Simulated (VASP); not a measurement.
Input:

```
CELL_PARAMETERS angstrom
      3.77356     0.00000     0.00000
     -1.88678     3.26800     0.00000
      0.00000     0.00000     6.21517
ATOMIC_POSITIONS crystal
  B  0.33333 0.66667 0.00026
  B  0.66667 0.33333 0.50026
  Bi 0.33333 0.66667 0.37474
  Bi 0.66667 0.33333 0.87474
```

These are PBEsol GGA, VASP's PBE PAW potentials (set 64) (plane waves; VASP) values and carry that method's errors. Numerical set-up: 620 eV cut-off, 7×7×4 Γ-centred mesh, Gaussian smearing of 0.050 eV, potentials B Bi_d.

Energy and stress use the plane-wave basis of the starting cell.

The starting cell is already compressed, at a pressure of about 4.9 GPa. The ions, cell shape and volume at an external pressure of 10.0 GPa are relaxed. Give the cell that the relaxation ends in.

```
CELL_PARAMETERS angstrom
      3.71682     0.00000     0.00000
     -1.85841     3.21886     0.00000
      0.00000     0.00000     6.12582
ATOMIC_POSITIONS crystal
  B  0.33333 0.66667 0.00045
  B  0.66667 0.33333 0.50045
  Bi 0.33333 0.66667 0.37455
  Bi 0.66667 0.33333 0.87455
```
Space group P6_3mc (186), at a tolerance of 0.03 Å.

How do energy and volume change from the first to the last step?

The energy (σ→0) changes by +38.8 meV/atom and the volume by -4.4 %, in 5 ionic steps.

The structure was generated: BBi was put into the wurtzite type (P6_3mc), which need not be its known phase. This run relaxes it under an external pressure of 10 GPa. Symmetry was kept, so distortions that lower it aren't found.
